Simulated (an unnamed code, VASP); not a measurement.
## AlGaAs2 (GaAs/AlAs (001) superlattice, 12 and 12 atomic planes, on GaAs) in two plane-wave programs

Wanted: the spread between two codes on one cell, functional and k mesh. Of the first pair: The structure shown is the start of the unnamed-code relaxation below; VASP solves that cell, so the two are compared at the walk's first step.

Method: plane waves, with VASP 6.6.1 beside it; PBE, in the unnamed code.

**1. Starting point**

The cell holds 96 atoms: 24 Ga, 48 As and 24 Al. Its edges and angles: a = 8.118 Å, b = 8.118 Å, c = 34.440 Å, α = 90.0°, β = 90.0°, γ = 90.0°. It derives from GaAs. Diamond or zinc-blende (001) planes, four atoms a plane, in-plane lattice constant that of GaAs (5.74 A); 12 planes of GaAs and 12 of AlAs, plane spacings from the elastic response (2 C12/C11 taken as 0.9); (so at first; earlier steps may have moved the atoms), displaced by a Gaussian of 0.015 A. Lattice constants are starting values near those of PBE. The structure's axis is c.

**2. The unnamed code: relaxation, PBE**

The unnamed code runs on its default PAW (the set named soft_2) files.

The two programs are compared at the cell with which this relaxation starts, whose forces are those of its first step.

input.yaml

```yaml
crystal:
  lattice:
    - [8.11759, 0.0, 0.0]
    - [0.0, 8.11759, 0.0]
    - [0.0, 0.0, 34.44]
  atoms:
    - { symbol: Ga, position: [0.00087, 0.99874, 0.00011] }
    - { symbol: As, position: [0.24686, 0.00139, 0.04114] }
    - { symbol: Ga, position: [0.25001, 0.24978, 0.08326] }
    - { symbol: As, position: [0.50531, 0.2489, 0.12562] }
    - { symbol: Ga, position: [0.25203, 0.74775, 0.08419] }
    - { symbol: As, position: [0.49977, 0.75187, 0.12502] }
    - { symbol: Ga, position: [0.4981, 0.00224, 0.00022] }
    - { symbol: As, position: [0.75026, 0.00118, 0.04203] }
    - { symbol: Ga, position: [0.99787, 0.99591, 0.16649] }
    - { symbol: As, position: [0.2467, 0.9959, 0.20874] }
    - { symbol: Ga, position: [0.24902, 0.24993, 0.25092] }
    - { symbol: As, position: [0.49929, 0.24953, 0.29266] }
    - { symbol: Ga, position: [0.24816, 0.74868, 0.25084] }
    - { symbol: As, position: [0.49875, 0.74894, 0.29259] }
    - { symbol: Ga, position: [0.50247, 0.00059, 0.16707] }
    - { symbol: As, position: [0.74892, 0.99979, 0.21] }
    - { symbol: Ga, position: [0.99418, 0.00099, 0.33454] }
    - { symbol: As, position: [0.2516, 0.99788, 0.37716] }
    - { symbol: Ga, position: [0.25185, 0.2499, 0.41812] }
    - { symbol: As, position: [0.49868, 0.25009, 0.45979] }
    - { symbol: Ga, position: [0.25174, 0.75066, 0.41801] }
    - { symbol: As, position: [0.50125, 0.75103, 0.45995] }
    - { symbol: Ga, position: [0.49717, 0.0019, 0.33393] }
    - { symbol: As, position: [0.74813, 0.99981, 0.37646] }
    - { symbol: Al, position: [0.0026, 0.99688, 0.50216] }
    - { symbol: As, position: [0.25302, 0.99915, 0.54296] }
    - { symbol: Al, position: [0.24894, 0.24889, 0.58399] }
    - { symbol: As, position: [0.49688, 0.24963, 0.62622] }
    - { symbol: Al, position: [0.25338, 0.74815, 0.58366] }
    - { symbol: As, position: [0.50027, 0.74914, 0.62626] }
[... 60 atom lines left out ...]
    - { symbol: Al, position: [0.753, 0.74978, 0.91578] }
    - { symbol: As, position: [0.00031, 0.75314, 0.95884] }
    - { symbol: Al, position: [0.7501, 0.2504, 0.91709] }
    - { symbol: As, position: [0.99971, 0.2491, 0.95904] }
    - { symbol: Al, position: [0.99926, 0.50187, 0.83306] }
    - { symbol: As, position: [0.24854, 0.49786, 0.87545] }
kpoints:
  mp_grid: { grid: [2, 2, 1] }
hamiltonian:
  xc: pbe
scf:
  occupations: { method: fermi_dirac, width: 0.025 }
output:
  forces: true
relax:
  f_tol: 0.04
  max_steps: 150
  cell: { fix: [a, b, alpha, beta, gamma] }
```

Command:

```
$ dft run input.yaml --threads 5 --pin off --max-ram 81920MiB --backend cuda --events-out ev --progress --plain --runs-dir out
```

Numbers of over 12 decimals in the logs are rounded to 6 here.

Output:

```text
Engine: dft, x86_64-unknown-linux-gnu
Pseudopotentials: kind: paw
Pseudopotential: Ga, paw, valence charge 13, recommended cutoff 420 eV (normal), Ga.paw
Pseudopotential: As, paw, valence charge 15, recommended cutoff 420 eV (normal), As.paw
Pseudopotential: Al, paw, valence charge 3, recommended cutoff 420 eV (normal), Al.paw
Functional definition: PBE
  parameter kappa = 0.804
  parameter beta = 0.066725
  exchange = pbe_x(kappa = kappa, mu = beta*pi^2/3)
  correlation = pbe_c(beta = beta)
device memory: the entry about to start is reckoned to put 30.0 GiB on a device that reports 73.6 GiB free
GPU FFT provider: cuFFT
GPU libraries: cuBLAS 13.8.2, cuFFT 12.4.0, cuSOLVER 12.3.4
Crystal: 96 atoms, lattice volume = 2269.433 Å³
Basis set: ecut = 420 eV, 44363 PW (Γ), exchange–correlation on 120×120×480 points (8 copies of the dense FFT grid, shifted against one another)
Bands: 663, of which v1, the nominal top of the filled ones, is band 552 counted from 1 (551 counted from 0)
Symmetry: 1 space group operations
Space group: P1 (ITA 1), of the structure as read, at distance tolerance 1.3e-4 Å
k-points: 4
Non-local potential: Ga, projectors of the file, l = 0: 2, l = 1: 2, l = 2: 3, l = 3: 1
Non-local potential: As, projectors of the file, l = 0: 2, l = 1: 2, l = 2: 3, l = 3: 1
Non-local potential: Al, projectors of the file, l = 0: 2, l = 1: 2, l = 2: 1
PAW form: soft (Blöchl's): semilocal exchange-correlation on the pseudo side does not see the compensation charge
PAW one-centre angular grid: Ga, 590 points (default); XC on 64 Gauss nodes
PAW one-centre angular grid: As, 590 points (default); XC on 64 Gauss nodes
PAW one-centre angular grid: Al, 110 points (default); XC on 64 Gauss nodes
Initial density: superposition of atomic densities (neutral atoms: chi_scale 0, normalization atom), corrected by the library's trained network
Initial wavefunctions: pseudopotential atomic-orbital guess
GPU buffer pool allocated for 864000 grid points (all kernels)
GPU transforms: local potential and band sums: pruned to the plane-wave sphere, on 60×60×240
Functional: x = pbe(κ = 0.804, μ = 0.219515), c = pbe(β = 0.066725)
SCF iter   1: F=—  HF=-336824.883505 eV  |F-HF|=—  |Δ(HF+E_count)|=         —  Δρ=1.56e-3  dr2=1.22e-1  ethr=1.77e-3  ⟨swp⟩=6.2  Hψ=10046  notcnv=0  defer=30
preconditioner: auto → Resta (q_TF=auto, 2.420 Å⁻¹)  ε∞=3.5  [insulator: Δε(μ)=0.678 eV  Ē_g=12.208 eV  σ=0.025 eV  W_gap=1.00  n_scr=526 (ndim 8)  ℏωp=19.5 eV  f_vac=0.048  D(μ)=0.00/eV (n_scr^D=0)  ε∞_Penn≈3.5]
SCF iter   2: F=—  HF=-336824.842003 eV  |F-HF|=—  |Δ(HF+E_count)|=   4.15e-2  Δρ=8.43e-4  dr2=3.72e-2  ethr=1.11e-5  ⟨swp⟩=2.0  Hψ=4098  notcnv=0  defer=281
SCF iter   3: F=—  HF=-336824.841339 eV  |F-HF|=—  |Δ(HF+E_count)|=   6.65e-4  Δρ=4.51e-4  dr2=1.49e-2  ethr=3.37e-6  ⟨swp⟩=2.0  Hψ=3498  notcnv=0  defer=281
SCF iter   4: F=—  HF=-336824.838629 eV  |F-HF|=—  |Δ(HF+E_count)|=   2.71e-3  Δρ=1.67e-4  dr2=1.31e-3  ethr=1.35e-6  ⟨swp⟩=2.0  Hψ=2663  notcnv=0  defer=281
SCF iter   5: F=—  HF=-336824.838751 eV  |F-HF|=—  |Δ(HF+E_count)|=   1.22e-4  Δρ=8.06e-5  dr2=4.02e-4  ethr=1.18e-7  ⟨swp⟩=2.0  Hψ=3477  notcnv=0  defer=281
SCF iter   6: F=—  HF=-336824.838867 eV  |F-HF|=—  |Δ(HF+E_count)|=   1.16e-4  Δρ=3.64e-5  dr2=7.30e-5  ethr=3.64e-8  ⟨swp⟩=2.0  Hψ=3456  notcnv=0  defer=281
SCF iter   7: F=—  HF=-336824.844012 eV  |F-HF|=—  |Δ(HF+E_count)|=   5.15e-3  Δρ=1.51e-5  dr2=1.16e-5  ethr=6.61e-9  ⟨swp⟩=2.0  Hψ=3420  notcnv=0  defer=423
SCF iter   8: F=—  HF=-336824.844014 eV  |F-HF|=—  |Δ(HF+E_count)|=   1.97e-6  Δρ=4.03e-6  dr2=6.11e-7  ethr=1.05e-9  ⟨swp⟩=2.0  Hψ=3477  notcnv=0  defer=423
SCF iter   9: F=—  HF=-336824.844015 eV  |F-HF|=—  |Δ(HF+E_count)|=   1.05e-6  Δρ=1.52e-6  dr2=7.85e-7  ethr=5.53e-11  ⟨swp⟩=2.0  Hψ=4225  notcnv=0  defer=423
SCF iter  10: F=-336824.844015 eV  HF=-336824.844015 eV  |F-HF|=3.77e-8  |Δ(HF+E_count)|=   6.69e-9  Δρ=6.11e-7  dr2=4.67e-8  ethr=9.06e-12  ⟨swp⟩=2.0  Hψ=7359  notcnv=0
SCF 1 converged in 10 iterations: F = -336824.844015 eV  dr2 = 4.67e-8
  greatest PAW one-centre occupation: 0.999 electrons in one spin orbital (limit 2), on the As atom at site 61 (counted from 0), in its partial waves of l = 2
relax step   1: F+E_penalty+E_count = -336824.84401521 eV  Δ(F+E_penalty+E_count) = +0.000e0 eV  max|allowed force component| = 5.285e-1 eV/Å  Δτ_max = 0.0000 Å  P = +0.024 GPa  Ω = 2269.433 Å³  fix = [a, b, alpha, beta, gamma]  reactions: a +0.344, b +0.361 GPa; alpha +0.028, beta -0.048, gamma -0.001 GPa/rad  (10 SCF iters, dr2 threshold 1.00e-7 eV, accepted)
device memory: the entry about to start is reckoned to put 28.2 GiB (of the 30.0 GiB reckoned in all, the device holds 1.8 GiB already) on a device that reports 71.8 GiB free
GPU FFT provider: cuFFT
GPU libraries: cuBLAS 13.8.2, cuFFT 12.4.0, cuSOLVER 12.3.4
Crystal: 96 atoms, lattice volume = 2249.198 Å³
[...]
--- Relaxed structure (3 steps of the walk, 3 accepted, 1 SCFs on fresh bases) ---
  F+E_penalty+E_count = -336825.19285030 eV   max|allowed force component| = 3.787e-3 eV/Å   (the final SCF, on the basis selected at the relaxed cell)
  cell:  # Å, volume = 2254.5281 Å³
    - [8.11759, 0, 0]
    - [0, 8.11759, 0]
    - [0, 0, 34.213808]
  atoms:
    - { symbol: Ga, position: [-0.000148243, 0.999410, 0.000230167] }
    - { symbol: As, position: [0.249875, -0.000622134, 0.041946] }
    - { symbol: Ga, position: [0.249773, 0.249337, 0.083707] }
    - { symbol: As, position: [0.499827, 0.249487, 0.125455] }
    - { symbol: Ga, position: [0.249837, 0.749434, 0.083735] }
    - { symbol: As, position: [0.499836, 0.749475, 0.125472] }
    - { symbol: Ga, position: [0.499855, -0.000427105, 0.000198552] }
    - { symbol: As, position: [0.749807, -0.00052683, 0.041947] }
    - { symbol: Ga, position: [0.999936, 0.999456, 0.167228] }
    - { symbol: As, position: [0.249988, 0.999613, 0.208964] }
    - { symbol: Ga, position: [0.249902, 0.249596, 0.250723] }
    - { symbol: As, position: [0.499993, 0.249777, 0.292459] }
    - { symbol: Ga, position: [0.250027, 0.749674, 0.250723] }
    - { symbol: As, position: [0.500043, 0.749769, 0.292481] }
    - { symbol: Ga, position: [0.499971, -0.000469903, 0.167209] }
    - { symbol: As, position: [0.749959, 0.999484, 0.208978] }
    - { symbol: Ga, position: [0.999890, -0.000196311, 0.334225] }
    - { symbol: As, position: [0.250008, 0.999734, 0.375962] }
    - { symbol: Ga, position: [0.250255, 0.249605, 0.417731] }
    - { symbol: As, position: [0.500324, 0.249696, 0.459680] }
    - { symbol: Ga, position: [0.250244, 0.749727, 0.417683] }
    - { symbol: As, position: [0.500155, 0.749682, 0.459693] }
    - { symbol: Ga, position: [0.499992, -0.000140335, 0.334208] }
    - { symbol: As, position: [0.749973, 0.999636, 0.375987] }
    - { symbol: Al, position: [0.000228361, 0.999639, 0.501047] }
    - { symbol: As, position: [0.250247, 0.999609, 0.542634] }
    - { symbol: Al, position: [0.250252, 0.249588, 0.584205] }
    - { symbol: As, position: [0.500280, 0.249514, 0.625787] }
    - { symbol: Al, position: [0.250273, 0.749596, 0.584196] }
    - { symbol: As, position: [0.500282, 0.749506, 0.625793] }
    - { symbol: Al, position: [0.500246, 0.999716, 0.501048] }
    - { symbol: As, position: [0.750242, -0.000454393, 0.542642] }
    - { symbol: Al, position: [0.000241976, 0.999509, 0.667376] }
    - { symbol: As, position: [0.250246, 0.999510, 0.708961] }
    - { symbol: Al, position: [0.250190, 0.249483, 0.750553] }
    - { symbol: As, position: [0.500152, 0.249588, 0.792141] }
    - { symbol: Al, position: [0.250226, 0.749522, 0.750548] }
    - { symbol: As, position: [0.500198, 0.749570, 0.792141] }
    - { symbol: Al, position: [0.500248, 0.999531, 0.667366] }
    - { symbol: As, position: [0.750224, 0.999531, 0.708965] }
    - { symbol: Al, position: [3.745092176909761e-5, -0.000480713, 0.833722] }
    - { symbol: As, position: [0.249988, 0.999552, 0.875296] }
    - { symbol: Al, position: [0.249831, 0.249587, 0.916871] }
    - { symbol: As, position: [0.499834, 0.249585, 0.958228] }
    - { symbol: Al, position: [0.249973, 0.749574, 0.916899] }
    - { symbol: As, position: [0.499969, 0.749504, 0.958250] }
    - { symbol: Al, position: [0.500034, -0.00041042, 0.833734] }
    - { symbol: As, position: [0.750042, 0.999633, 0.875294] }
    - { symbol: Ga, position: [0.499808, 0.499484, 0.000235499] }
[...]
- { symbol: Ga, position: [0.749727, 0.749432, 0.083701] }
[...]
- { symbol: Ga, position: [0.749839, 0.249449, 0.083727] }
[...]
- { symbol: Ga, position: [-0.000124513, 0.499442, 1.000230] }
[...]
- { symbol: Ga, position: [0.499809, 0.499482, 0.167221] }
[...]
- { symbol: Ga, position: [0.750048, 0.749464, 0.250733] }
[...]
- { symbol: Ga, position: [0.750008, 0.249545, 0.250708] }
[...]
- { symbol: Ga, position: [-0.000105669, 0.499594, 0.167209] }
[...]
- { symbol: Ga, position: [0.500034, 0.499745, 0.334208] }
[...]
- { symbol: Ga, position: [0.750157, 0.749614, 0.417734] }
[...]
- { symbol: Ga, position: [0.750324, 0.249667, 0.417699] }
[...]
- { symbol: Ga, position: [0.000131291, 0.499842, 0.334237] }
[...]
- { symbol: Al, position: [0.500250, 0.499670, 0.501046] }
[...]
- { symbol: Al, position: [0.750311, 0.749537, 0.584210] }
[...]
- { symbol: Al, position: [0.750280, 0.249575, 0.584190] }
[...]
- { symbol: Al, position: [0.000295171, 0.499717, 0.501033] }
[...]
- { symbol: Al, position: [0.500258, 0.499486, 0.667370] }
    - { symbol: As, position: [0.750240, 0.499491, 0.708965] }
    - { symbol: Al, position: [0.750175, 0.749526, 0.750542] }
    - { symbol: As, position: [1.000173, 0.749566, 0.792116] }
    - { symbol: Al, position: [0.750183, 0.249508, 0.750566] }
    - { symbol: As, position: [1.000181, 0.249564, 0.792136] }
    - { symbol: Al, position: [0.000283482, 0.499501, 0.667388] }
    - { symbol: As, position: [0.250281, 0.499500, 0.708974] }
    - { symbol: Al, position: [0.499989, 0.499583, 0.833740] }
    - { symbol: As, position: [0.750005, 0.499587, 0.875297] }
    - { symbol: Al, position: [0.749943, 0.749606, 0.916876] }
    - { symbol: As, position: [-7.551963792251266e-5, 0.749442, 0.958241] }
    - { symbol: Al, position: [0.749929, 0.249598, 0.916899] }
    - { symbol: As, position: [0.999889, 0.249449, 0.958253] }
    - { symbol: Al, position: [0.999996, 0.499604, 0.833719] }
    - { symbol: As, position: [0.249936, 0.499629, 0.875294] }
```

Wall time 12 s (1 × NVIDIA H100 80GB HBM3 with 5 threads of AMD EPYC 7R13 (Zen 3), shared host); peak memory 1.7 GiB.

Reading the cycles: dr2 is the Hartree energy of the density residual (eV), the measure of convergence; HF is the Harris–Foulkes estimate of the energy, which meets the free energy F at convergence.

**3. VASP: single point, PBE, start cell, pair 1**

The same cell, functional, mesh and smearing now go to VASP, with its own data sets.

Lines of VASP's logs that name or quote its potential files are left out.

INCAR

```
SYSTEM = AlGaAs2
PREC = Accurate
ENCUT = 400
EDIFF = 1E-06
NELM = 120
ISMEAR = -1
SIGMA = 0.025
LREAL = Auto
ALGO = Normal
GGA = PE
NBANDS = 384
LORBIT = 11
LWAVE = .FALSE.
LCHARG = .FALSE.
ISIF = 2
LASPH = .TRUE.
GGA_COMPAT = .FALSE.
EFERMI = MIDGAP
KPAR = 4
```

POSCAR

```
AlGaAs2
1.0
    8.1175900000      0.0000000000      0.0000000000
    0.0000000000      8.1175900000      0.0000000000
    0.0000000000      0.0000000000     34.4400000000
Ga As Al
24 48 24
Direct
    0.0008746438      0.9987447013      0.0001103368
    0.2500126269      0.2497785673      0.0832607433
    0.2520329310      0.7477465602      0.0841898955
    0.4981035012      0.0022420447      0.0002206736
    0.9978700575      0.9959113481      0.1664895470
    0.2490147938      0.2499263944      0.2509204413
    0.2481647878      0.7486827987      0.2508391405
    0.5024644014      0.0005913085      0.1670702671
    0.9941743793      0.0009855142      0.3345412311
    0.2518481470      0.2499017566      0.4181213705
    0.2517372767      0.7506538271      0.4180110337
    0.4971672627      0.0018971148      0.3339285714
    0.5012325087      0.5000868484      0.0002903600
    0.7466009000      0.7501241132      0.0833013937
    0.7513560059      0.2508010382      0.0831213705
    0.0010963845      0.4962433432      0.9995005807
    0.4983745176      0.5006412002      0.1664401858
    0.7497668643      0.7479929388      0.2509204413
    0.7481407659      0.2500865405      0.2511614402
    0.0010471088      0.5019839632      0.1668089431
    0.4976107441      0.4989535071      0.3342102207
    0.7482269984      0.7470443814      0.4182694541
    0.7524154336      0.2477089875      0.4175203252
    0.0028949479      0.5028093313      0.3347793264
    0.2468589815      0.0013920388      0.0411411150
    0.5053100736      0.2489039235      0.1256213705
    0.4997665563      0.7518734008      0.1250203252
    0.7502596214      0.0011826170      0.0420296167
    0.2466988355      0.9958990291      0.2087398374
    0.4992861182      0.2495321887      0.2926596980
[... 60 atom lines left out ...]
    0.7490646855      0.2491256641      0.7503397213
    0.0012811684      0.4975614684      0.6679297329
    0.5000622106      0.5001853999      0.8340011614
    0.7529944232      0.7497791832      0.9157810685
    0.7500994753      0.2503945136      0.9170905923
    0.9992620963      0.5018730929      0.8330603949
```

KPOINTS

```
Automatic mesh
0
Gamma
2 2 1
0 0 0
```

PAW data sets: Ga_d, As and Al (PBE family, release 64).

Command:

```
$ mpirun -np 8 vasp_std
```

Output:

```text
[banner, memory and clock lines left out]
running    8 mpi-ranks, on    1 nodes
[...]
|                                                                             |
|           W    W    AA    RRRRR   N    N  II  N    N   GGGG   !!!           |
|           W    W   A  A   R    R  NN   N  II  NN   N  G    G  !!!           |
|           W    W  A    A  R    R  N N  N  II  N N  N  G       !!!           |
|           W WW W  AAAAAA  RRRRR   N  N N  II  N  N N  G  GGG   !            |
|           WW  WW  A    A  R   R   N   NN  II  N   NN  G    G                |
|           W    W  A    A  R    R  N    N  II  N    N   GGGG   !!!           |
|                                                                             |
|     For optimal performance we recommend to set                             |
|       NCORE = 2 up to number-of-cores-per-socket                            |
|     NCORE specifies how many cores store one orbital (NPAR=cpu/NCORE).      |
|     This setting can greatly improve the performance of VASP for DFT.       |
|     The default, NCORE=1 might be grossly inefficient on modern             |
|     multi-core architectures or massively parallel machines. Do your        |
|     Unfortunately you need to use the default for GW and RPA                |
|     calculations (for HF NCORE is supported but not extensively tested      |
|     yet).                                                                   |
|                                                                             |

 LDA part: xc-table for (Slater+PW92), standard interpolation
 POSCAR, INCAR and KPOINTS ok, starting setup
[...]
entering main loop
       N       E                     dE             d eps       ncg     rms          rms(c)
DAV:   1     0.523365353846E+04    0.52337E+04   -0.20399E+05  3104   0.154E+03
DAV:   2     0.592433828342E+03   -0.46412E+04   -0.44591E+04  3632   0.408E+02
DAV:   3    -0.325981669264E+03   -0.91842E+03   -0.85180E+03  3808   0.166E+02
DAV:   4    -0.424118266263E+03   -0.98137E+02   -0.95808E+02  3992   0.479E+01
[...]
DAV:  15    -0.421383349046E+03   -0.77448E-05   -0.65263E-05  3824   0.445E-02    0.463E-03
DAV:  16    -0.421383352926E+03   -0.38802E-05   -0.30312E-05  3448   0.259E-02    0.357E-03
DAV:  17    -0.421383353577E+03   -0.65091E-06   -0.42874E-06  2424   0.110E-02
   1 F= -.42138335E+03 E0= -.42138335E+03  d E =-.409601E-06
```

Hardware: 8 MPI ranks of Intel Xeon 6975P-C (Granite Rapids), shared host.

From OUTCAR (step 3):

```text
  FREE ENERGIE OF THE ION-ELECTRON SYSTEM (eV)
  ---------------------------------------------------
  free  energy   TOTEN  =      -421.3833535770 eV

  energy  without entropy=     -421.3833531674  energy(sigma->0) =     -421.38335337
```

The run ends at a pressure of 0.09 GPa, with forces up to 0.59 eV/Å.

(Continued in part 2 of 2.)

[Lines on the potential files, build, host, timing and source positions are cut from VASP's logs without a mark.]

[Logs are printed without paths, hosts, clocks, repeated set-up lines and the standing remarks that a program may print on its own settings, such as how far it seeks lower states.]

[Hosts, paths, dates, database ids (printed as entryN), source tags and the programs' standing remarks are cut or masked in the printed files.]

[VASP runs that did not converge can be left out without a line of their own.]
